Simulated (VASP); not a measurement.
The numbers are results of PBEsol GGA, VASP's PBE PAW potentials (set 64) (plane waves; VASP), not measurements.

A VASP calculation is set up with these files.

**INCAR**
```
IBRION = 2   # conjugate gradients
LASPH = .TRUE.   # aspherical one-centre terms
ISMEAR = -1   # Fermi-Dirac
ALGO = Normal
LREAL = .FALSE.
EDIFFG = -0.01   # ionic stop
NELM = 100
GGA = PS
SYSTEM = GeP3
NSW = 50
EDIFF = 1E-6   # SCF stop (eV)
SIGMA = 0.136   # width (eV)
ISIF = 3   # ions, shape and volume
LCHARG = .FALSE.
PREC = Accurate
LMAXMIX = 4   # l cut-off of mixed one-centre charges
ENCUT = 300   # plane-wave cut-off (eV)
LWAVE = .FALSE.
```

### POSCAR
```
GeP3
1.0
  3.5694600000   2.0608280000   3.4853470000
 -3.5694600000   2.0608280000   3.4853470000
  0.0000000000  -4.1216560000   3.4853470000
Ge P
2 6
Cart
  0.0000000000  -0.0000000000   7.7011878777
  0.0000000000   0.0000000000   2.7548531223
 -0.0000000000  -2.1477331168   4.0190930396
  0.0000000000   2.1477331168   6.4369479604
  1.8599920641   1.0738665584   4.0190930396
 -1.8599920641  -1.0738665584   6.4369479604
 -1.8599920641   1.0738665584   4.0190930396
  1.8599920641  -1.0738665584   6.4369479604
```

### KPOINTS
```
kpoints
0
gamma
  5 5 5
0 0 0
```

POTCAR, in this order: Ge_d P (PBE.64 set). Program: vasp_std.

What VASP printed:

OSZICAR:
```
...
DAV:   1    -0.448426985229E+02   -0.33143E-01   -0.10157E+00  1414   0.646E+00    0.116E+00
DAV:   2    -0.448236215593E+02    0.19077E-01   -0.73650E-02  1768   0.256E+00    0.677E-01
DAV:   3    -0.448121593703E+02    0.11462E-01   -0.19469E-02  1970   0.113E+00    0.149E-01
DAV:   4    -0.448121936616E+02   -0.34291E-04   -0.34234E-03  1526   0.420E-01    0.677E-02
DAV:   5    -0.448121496620E+02    0.44000E-04   -0.24149E-04  1762   0.119E-01    0.254E-02
DAV:   6    -0.448121513440E+02   -0.16820E-05   -0.36091E-05  1568   0.363E-02    0.842E-03
DAV:   7    -0.448121516958E+02   -0.35175E-06   -0.13894E-06  1000   0.134E-02
   7 F= -.44812152E+02 E0= -.44756241E+02  d E =-.252800E-01
       N       E                     dE             d eps       ncg     rms          rms(c)
DAV:   1    -0.448128801269E+02   -0.72878E-03   -0.20547E-02  1410   0.936E-01    0.165E-01
DAV:   2    -0.448124971187E+02    0.38301E-03   -0.14839E-03  1778   0.439E-01    0.963E-02
DAV:   3    -0.448122668745E+02    0.23024E-03   -0.43084E-04  1906   0.231E-01    0.208E-02
DAV:   4    -0.448122680004E+02   -0.11259E-05   -0.83281E-05  1500   0.711E-02    0.963E-03
DAV:   5    -0.448122661730E+02    0.18274E-05   -0.76690E-06  1542   0.282E-02    0.315E-03
DAV:   6    -0.448122660908E+02    0.82216E-07   -0.84697E-07   754   0.807E-03
   8 F= -.44812266E+02 E0= -.44756473E+02  d E =-.253944E-01
       N       E                     dE             d eps       ncg     rms          rms(c)
DAV:   1    -0.448262442212E+02   -0.13978E-01   -0.51529E-01  1614   0.610E+00    0.725E-01
DAV:   2    -0.448203402052E+02    0.59040E-02   -0.38630E-02  1768   0.191E+00    0.384E-01
DAV:   3    -0.448169809517E+02    0.33593E-02   -0.48245E-03  1766   0.752E-01    0.124E-01
DAV:   4    -0.448166646885E+02    0.31626E-03   -0.71761E-04  1702   0.186E-01    0.426E-02
DAV:   5    -0.448166258210E+02    0.38868E-04   -0.66323E-05  1630   0.642E-02    0.210E-02
DAV:   6    -0.448166218615E+02    0.39595E-05   -0.13448E-05  1606   0.282E-02    0.798E-03
DAV:   7    -0.448166211276E+02    0.73393E-06   -0.73990E-07   822   0.996E-03
   9 F= -.44816621E+02 E0= -.44761436E+02  d E =-.435504E-02
       N       E                     dE             d eps       ncg     rms          rms(c)
DAV:   1    -0.448170006113E+02   -0.37875E-03   -0.17254E-02  1618   0.110E+00    0.133E-01
DAV:   2    -0.448168019785E+02    0.19863E-03   -0.12911E-03  1784   0.361E-01    0.700E-02
DAV:   3    -0.448166894640E+02    0.11251E-03   -0.17010E-04  1784   0.145E-01    0.222E-02
DAV:   4    -0.448166785930E+02    0.10871E-04   -0.26171E-05  1648   0.361E-02    0.795E-03
DAV:   5    -0.448166766024E+02    0.19906E-05   -0.19861E-06   986   0.120E-02    0.383E-03
DAV:   6    -0.448166761250E+02    0.47745E-06   -0.72105E-07   708   0.625E-03
  10 F= -.44816676E+02 E0= -.44761602E+02  d E =-.441003E-02
       N       E                     dE             d eps       ncg     rms          rms(c)
DAV:   1    -0.448215264579E+02   -0.48499E-02   -0.62557E-01  1850   0.545E+00    0.538E-01
DAV:   2    -0.448198203440E+02    0.17061E-02   -0.28622E-02  1730   0.135E+00    0.268E-01
DAV:   3    -0.448184699991E+02    0.13503E-02   -0.23745E-03  1648   0.539E-01    0.110E-01
DAV:   4    -0.448182513283E+02    0.21867E-03   -0.37643E-04  1620   0.117E-01    0.327E-02
DAV:   5    -0.448182377321E+02    0.13596E-04   -0.21412E-05  1550   0.344E-02    0.156E-02
DAV:   6    -0.448182381984E+02   -0.46621E-06   -0.47990E-06  1530   0.204E-02
  11 F= -.44818238E+02 E0= -.44764481E+02  d E =-.156207E-02
       N       E                     dE             d eps       ncg     rms          rms(c)
DAV:   1    -0.448188037639E+02   -0.56603E-03   -0.51437E-02  1850   0.159E+00    0.152E-01
DAV:   2    -0.448186644827E+02    0.13928E-03   -0.23421E-03  1732   0.388E-01    0.783E-02
DAV:   3    -0.448185530285E+02    0.11145E-03   -0.19105E-04  1662   0.152E-01    0.330E-02
DAV:   4    -0.448185321381E+02    0.20890E-04   -0.31335E-05  1672   0.344E-02    0.949E-03
DAV:   5    -0.448185298506E+02    0.22874E-05   -0.17180E-06   994   0.105E-02    0.416E-03
DAV:   6    -0.448185292185E+02    0.63212E-06   -0.48774E-07   730   0.640E-03
  12 F= -.44818529E+02 E0= -.44764397E+02  d E =-.185309E-02
       N       E                     dE             d eps       ncg     rms          rms(c)
DAV:   1    -0.448193267268E+02   -0.79688E-03   -0.43401E-01  1668   0.366E+00    0.680E-02
DAV:   2    -0.448197409308E+02   -0.41420E-03   -0.43737E-03  1596   0.447E-01    0.160E-02
DAV:   3    -0.448197460840E+02   -0.51531E-05   -0.87683E-05  1614   0.648E-02    0.112E-02
DAV:   4    -0.448197460957E+02   -0.11696E-07   -0.42705E-06  1430   0.155E-02
  13 F= -.44819746E+02 E0= -.44765701E+02  d E =-.121688E-02
       N       E                     dE             d eps       ncg     rms          rms(c)
DAV:   1    -0.448194426993E+02    0.30338E-03   -0.14681E+00  1668   0.675E+00    0.127E-01
DAV:   2    -0.448209226539E+02   -0.14800E-02   -0.15663E-02  1584   0.855E-01    0.294E-02
DAV:   3    -0.448209409898E+02   -0.18336E-04   -0.34526E-04  1670   0.131E-01    0.210E-02
DAV:   4    -0.448209405468E+02    0.44300E-06   -0.18432E-05  1740   0.365E-02    0.992E-03
DAV:   5    -0.448209406524E+02   -0.10560E-06   -0.15585E-06  1006   0.100E-02
  14 F= -.44820941E+02 E0= -.44767040E+02  d E =-.241143E-02
       N       E                     dE             d eps       ncg     rms          rms(c)
DAV:   1    -0.448208339150E+02    0.10663E-03   -0.21133E-01  1672   0.255E+00    0.475E-02
DAV:   2    -0.448210338597E+02   -0.19994E-03   -0.21081E-03  1616   0.307E-01    0.110E-02
DAV:   3    -0.448210364067E+02   -0.25470E-05   -0.40009E-05  1600   0.429E-02    0.778E-03
DAV:   4    -0.448210364609E+02   -0.54200E-07   -0.16725E-06  1178   0.973E-03
  15 F= -.44821036E+02 E0= -.44767186E+02  d E =-.250724E-02
       N       E                     dE             d eps       ncg     rms          rms(c)
DAV:   1    -0.448219336395E+02   -0.89723E-03   -0.58478E-02  1948   0.207E+00    0.219E-01
DAV:   2    -0.448212744554E+02    0.65918E-03   -0.29010E-03  1894   0.526E-01    0.110E-01
DAV:   3    -0.448210089300E+02    0.26553E-03   -0.40108E-04  1736   0.221E-01    0.300E-02
DAV:   4    -0.448209819253E+02    0.27005E-04   -0.29281E-05  1558   0.388E-02    0.122E-02
DAV:   5    -0.448209772175E+02    0.47079E-05   -0.33443E-06  1290   0.204E-02    0.479E-03
DAV:   6    -0.448209766175E+02    0.59996E-06   -0.76806E-07   784   0.610E-03
  16 F= -.44820977E+02 E0= -.44767062E+02  d E =0.598434E-04
       N       E                     dE             d eps       ncg     rms          rms(c)
DAV:   1    -0.448214386573E+02   -0.46144E-03   -0.18427E-02  1942   0.115E+00    0.123E-01
DAV:   2    -0.448212304196E+02    0.20824E-03   -0.92193E-04  1910   0.296E-01    0.617E-02
DAV:   3    -0.448211481021E+02    0.82317E-04   -0.12528E-04  1722   0.123E-01    0.170E-02
DAV:   4    -0.448211415442E+02    0.65579E-05   -0.93308E-06  1556   0.219E-02    0.688E-03
DAV:   5    -0.448211414932E+02    0.50992E-07   -0.96770E-07   808   0.113E-02
  17 F= -.44821141E+02 E0= -.44767263E+02  d E =-.105032E-03
       N       E                     dE             d eps       ncg     rms          rms(c)
DAV:   1    -0.448214245187E+02   -0.28297E-03   -0.10524E-02  1634   0.942E-01    0.104E-01
DAV:   2    -0.448212590464E+02    0.16547E-03   -0.68563E-04  1782   0.270E-01    0.538E-02
DAV:   3    -0.448211873177E+02    0.71729E-04   -0.11787E-04  1670   0.131E-01    0.149E-02
DAV:   4    -0.448211822225E+02    0.50952E-05   -0.87399E-06  1604   0.211E-02    0.636E-03
DAV:   5    -0.448211822070E+02    0.15533E-07   -0.78913E-07   786   0.111E-02
  18 F= -.44821182E+02 E0= -.44767396E+02  d E =-.407138E-04
```

**OUTCAR**
```
------------------------ aborting loop because EDIFF is reached ----------------------------------------
  FORCE on cell =-STRESS in cart. coord.  units (eV):
  Direction    XX          YY          ZZ          XY          YZ          ZX
  --------------------------------------------------------------------------------------
  Total        0.0631671      0.0631670     -0.0221494      0.0000000     -0.0000000      0.0000000
  in kB        0.7331337      0.7331332     -0.2570717      0.0000000     -0.0000000      0.0000000
  external PRESSURE =       0.4030651 kB  Pullay stress =       0.0000000 kB
  volume of cell :      138.04
      direct lattice vectors                 reciprocal lattice vectors
     3.514373396  2.029023768  3.226500941     0.142272873  0.082141308  0.103311091
    -3.514373396  2.029023768  3.226500941    -0.142272873  0.082141308  0.103311091
     0.000000000 -4.058047536  3.226500941     0.000000000 -0.164282616  0.103311091
  FREE ENERGIE OF THE ION-ELECTRON SYSTEM (eV)
  ---------------------------------------------------
  free  energy   TOTEN  =       -44.8211822070 eV

  energy  without entropy=      -44.7136099237  energy(sigma->0) =      -44.76739607

 reached required accuracy - stopping structural energy minimisation
```
(Selected blocks of OUTCAR.)

**CONTCAR**
```
GeP3
   1.00000000000000
     3.5143733958466132    2.0290237678141518    3.2265009405362788
    -3.5143733958466132    2.0290237678141518    3.2265009405362788
     0.0000000000000000   -4.0580475356283037    3.2265009405362788
  Ge              P
     2     6
Direct
     0.7364152991855750    0.7364152991855750    0.7364152991855750
     0.2635847008144253    0.2635847008144253    0.2635847008144253
     0.2157033444650706    0.2157033444650706    0.7398146659673196
     0.7842966555349296    0.7842966555349296    0.2601853340326805
     0.7398146659581635    0.2157033444742265    0.2157033444650706
     0.2601853340418364    0.7842966555257735    0.7842966555349294
     0.2157033444742265    0.7398146659581635    0.2157033444650706
     0.7842966555257735    0.2601853340418364    0.7842966555349294
```

File OUTCAR:
```
 val. band max:        7.4413786648   @ k =   0.4000   0.4000   0.4000

 cond. band min:       7.6537204792   @ k =  -0.4000   0.4000   0.2000


 Fermi energy:         7.4905502502

 k-point     1 :       0.0000    0.0000    0.0000
  band No.  band energies     occupation
      1     -17.1989      2.00000
      2     -17.1989      2.00000
      3     -17.1956      2.00000
      4     -17.1956      2.00000
      5     -17.1763      2.00000
      6     -17.1753      2.00000
      7     -17.1753      2.00000
      8     -17.1753      2.00000
      9     -17.1724      2.00000
     10     -17.1724      2.00000
     11      -7.8730      2.00000
     12      -4.7305      2.00000
     13      -4.7305      2.00000
     14      -2.7338      2.00000
     15      -1.5551      2.00000
     16      -1.5551      2.00000
     17      -0.9008      2.00000
     18       1.4347      2.00000
     19       1.4347      2.00000
     20       2.6288      2.00000
     21       2.6434      2.00000
     22       3.0651      2.00000
     23       3.0683      2.00000
     24       3.0683      2.00000
     25       3.8540      2.00000
     26       3.8540      2.00000
     27       5.0901      2.00000
     28       5.4369      2.00000
     29       5.9709      1.99997
     30       5.9709      1.99997
     31       8.7043      0.00027
     32       8.7043      0.00027
     33       8.7444      0.00020
     34      10.1657      0.00000

 k-point     2 :       0.2000    0.0000    0.0000
  band No.  band energies     occupation
      1     -17.1986      2.00000
      2     -17.1982      2.00000
      3     -17.1959      2.00000
      4     -17.1954      2.00000
      5     -17.1763      2.00000
      6     -17.1756      2.00000
      7     -17.1750      2.00000
      8     -17.1749      2.00000
      9     -17.1729      2.00000
     10     -17.1728      2.00000
     11      -7.6982      2.00000
     12      -5.1679      2.00000
     13      -4.6400      2.00000
     14      -2.9635      2.00000
...
```

At this cut-off the stress carries a Pulay error, which pulls relaxed volumes low. Energy and stress use the plane-wave basis of the starting cell.

The structure comes from a computed database's GeP3 entry (R-3m); how it stands against other phases isn't given here. This run relaxes it. Symmetry was kept, so distortions that lower it aren't found. The run is one of a series of settings (EDIFFG = -0.01, IBRION = 2, ISIF = 3, NSW = 50 against the base run), some of them coarse on purpose.
